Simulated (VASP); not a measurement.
Method: PBEsol GGA, VASP's PBE PAW potentials (set 64) (plane waves; VASP 6.6.1).

The input files of a VASP run:

**INCAR**
```
SYSTEM = MgSe
PREC = Accurate
ENCUT = 500
EDIFF = 1E-6
NELM = 100
ALGO = Normal
LREAL = .FALSE.
LASPH = .TRUE.
ISMEAR = 0
SIGMA = 0.05
GGA = PS
LMAXMIX = 4
LWAVE = .FALSE.
LCHARG = .FALSE.
IBRION = 2
ISIF = 3
NSW = 40
EDIFFG = -0.02
PSTRESS = 100
```

File KPOINTS:
```
Automatic mesh
0
Gamma
8 8 8
0 0 0
```

POSCAR:
```
MgSe
1
    0.0000000000     2.8834250080     2.8834250080
    2.8834250080     0.0000000000     2.8834250080
    2.8834250080     2.8834250080     0.0000000000
Mg Se
1 1
Direct
  0.0000000000   0.0000000000   0.0000000000
  0.2500000000   0.2500000000   0.2500000000
```

POTCAR, in this order: Mg Se (PBE.64 set). Program: vasp_std.

The resulting files:

**OSZICAR**
```
       N       E                     dE             d eps       ncg     rms          rms(c)
DAV:   1     0.245694480446E+02    0.24569E+02   -0.34279E+03   480   0.762E+02
DAV:   2    -0.709982255314E+01   -0.31669E+02   -0.30161E+02   608   0.989E+01
DAV:   3    -0.828985682500E+01   -0.11900E+01   -0.11900E+01   536   0.266E+01
DAV:   4    -0.829489168171E+01   -0.50349E-02   -0.50349E-02   768   0.212E+00
DAV:   5    -0.829489356930E+01   -0.18876E-05   -0.18876E-05   536   0.366E-02    0.305E+00
DAV:   6    -0.798651149997E+01    0.30838E+00   -0.68022E-01   464   0.379E+00    0.189E+00
DAV:   7    -0.794127508541E+01    0.45236E-01   -0.25375E-01   544   0.243E+00    0.976E-01
DAV:   8    -0.794228106170E+01   -0.10060E-02   -0.72296E-03   480   0.620E-01    0.252E-01
DAV:   9    -0.794221136775E+01    0.69694E-04   -0.16995E-04   696   0.911E-02    0.147E-01
DAV:  10    -0.794226533567E+01   -0.53968E-04   -0.23313E-04   528   0.860E-02    0.190E-02
DAV:  11    -0.794226261139E+01    0.27243E-05   -0.28875E-05   528   0.261E-02    0.128E-02
DAV:  12    -0.794226311641E+01   -0.50502E-06   -0.90915E-07   552   0.658E-03
   1 F= -.49496857E+01 E0= -.49496857E+01  d E =-.494969E+01
       N       E                     dE             d eps       ncg     rms          rms(c)
DAV:   1    -0.797360516077E+01   -0.31343E-01   -0.67242E+00   472   0.164E+01    0.335E+00
DAV:   2    -0.770183801981E+01    0.27177E+00   -0.60258E-01   472   0.409E+00    0.107E+00
DAV:   3    -0.765600672124E+01    0.45831E-01   -0.22363E-01   504   0.247E+00    0.802E-01
DAV:   4    -0.765534216073E+01    0.66456E-03   -0.20754E-03   520   0.362E-01    0.461E-01
DAV:   5    -0.765500214897E+01    0.34001E-03   -0.10072E-03   496   0.225E-01    0.544E-02
DAV:   6    -0.765499427500E+01    0.78740E-05   -0.10313E-05   656   0.303E-02    0.364E-02
DAV:   7    -0.765499235400E+01    0.19210E-05   -0.52324E-06   520   0.141E-02    0.611E-03
DAV:   8    -0.765499243600E+01   -0.81998E-07   -0.12314E-07   256   0.274E-03
   2 F= -.49742913E+01 E0= -.49742913E+01  d E =-.246056E-01
       N       E                     dE             d eps       ncg     rms          rms(c)
DAV:   1    -0.785645320404E+01   -0.20146E+00   -0.10774E+00   464   0.621E+00    0.120E+00
DAV:   2    -0.781119937184E+01    0.45254E-01   -0.10703E-01   472   0.174E+00    0.427E-01
DAV:   3    -0.780386950841E+01    0.73299E-02   -0.37329E-02   496   0.994E-01    0.242E-01
DAV:   4    -0.780376539418E+01    0.10411E-03   -0.26291E-04   544   0.133E-01    0.170E-01
DAV:   5    -0.780368668828E+01    0.78706E-04   -0.14592E-04   504   0.926E-02    0.247E-02
DAV:   6    -0.780368654752E+01    0.14076E-06   -0.15326E-06   608   0.105E-02
   3 F= -.49992289E+01 E0= -.49992289E+01  d E =-.495432E-01
```

File OUTCAR:
```
------------------------ aborting loop because EDIFF is reached ----------------------------------------
  FORCE on cell =-STRESS in cart. coord.  units (eV):
  Direction    XX          YY          ZZ          XY          YZ          ZX
  --------------------------------------------------------------------------------------
  Total        2.7958322      2.7958322      2.7958322      0.0000000      0.0000000      0.0000000
  in kB       99.6924370     99.6924370     99.6924370      0.0000000      0.0000000      0.0000000
  external PRESSURE =      -0.3075630 kB  Pullay stress =     100.0000000 kB
  volume of cell :       44.93
      direct lattice vectors                 reciprocal lattice vectors
     0.000000000  2.821693420  2.821693420    -0.177198556  0.177198556  0.177198556
     2.821693420 -0.000000000  2.821693420     0.177198556 -0.177198556  0.177198556
     2.821693420  2.821693420  0.000000000     0.177198556  0.177198556 -0.177198556
 POSITION                                       TOTAL-FORCE (eV/Angst)
 -----------------------------------------------------------------------------------
      0.00000      0.00000      0.00000        -0.000000     -0.000000     -0.000000
      1.41085      1.41085      1.41085         0.000000      0.000000      0.000000
 -----------------------------------------------------------------------------------
    total drift:                                0.000000      0.000000      0.000000
  FREE ENERGIE OF THE ION-ELECTRON SYSTEM (eV)
  ---------------------------------------------------
  free  energy   TOTEN  =        -7.8036865475 eV

  energy  without entropy=       -7.8036865475  energy(sigma->0) =       -7.80368655
  enthalpy is  TOTEN    =        -4.9992288741 eV   P V=        2.8044576734

 reached required accuracy - stopping structural energy minimisation
```
(Selected blocks of OUTCAR.)

### CONTCAR
```
MgSe
   1.00000000000000
     0.0000000000000000    2.8216934204729567    2.8216934204729567
     2.8216934204729567   -0.0000000000000000    2.8216934204729567
     2.8216934204729567    2.8216934204729567    0.0000000000000000
  Mg              Se
     1     1
Direct
     0.0000000000000000    0.0000000000000000    0.0000000000000000
     0.2500000000000000    0.2500000000000000    0.2500000000000000
```

**OUTCAR**
```
 val. band max:        1.5841504813   @ k =   0.0000   0.0000   0.0000

 cond. band min:       4.6763152754   @ k =   0.5000   0.5000   0.0000


 Fermi energy:         1.8310865505

 k-point     1 :       0.0000    0.0000    0.0000
  band No.  band energies     occupation
      1     -10.6103      2.00000
      2       1.5842      2.00000
      3       1.5842      2.00000
      4       1.5842      2.00000
      5       4.7955      0.00000
      6       9.0339      0.00000
      7       9.0339      0.00000
      8       9.0339      0.00000

 k-point     2 :       0.1250    0.0000    0.0000
  band No.  band energies     occupation
      1     -10.5093      2.00000
      2       0.6899      2.00000
      3       1.5121      2.00000
      4       1.5121      2.00000
      5       5.5879      0.00000
      6       8.9203      0.00000
      7       9.2381      0.00000
      8       9.2381      0.00000

 k-point     3 :       0.2500    0.0000    0.0000
  band No.  band energies     occupation
      1     -10.2452      2.00000
      2      -0.7430      2.00000
      3       1.3521      2.00000
      4       1.3521      2.00000
      5       6.3137      0.00000
      6       9.2515      0.00000
      7       9.2515      0.00000
      8       9.3433      0.00000

 k-point     4 :       0.3750    0.0000    0.0000
  band No.  band energies     occupation
      1      -9.9446      2.00000
      2      -1.8495      2.00000
      3       1.2086      2.00000
      4       1.2086      2.00000
      5       6.2936      0.00000
      6       8.8303      0.00000
      7       8.8303      0.00000
      8      10.0578      0.00000

 k-point     5 :       0.5000    0.0000    0.0000
  band No.  band energies     occupation
      1      -9.8060      2.00000
      2      -2.2687      2.00000
      3       1.1532      2.00000
      4       1.1532      2.00000
      5       6.2191      0.00000
      6       8.6389      0.00000
      7       8.6389      0.00000
...
```

Energy and stress use the plane-wave basis of the starting cell.

The structure was generated: MgSe was put into the zinc blende type (F-43m), which need not be its known phase. This run relaxes it under an external pressure of 10 GPa. Symmetry was kept, so distortions that lower it aren't found.
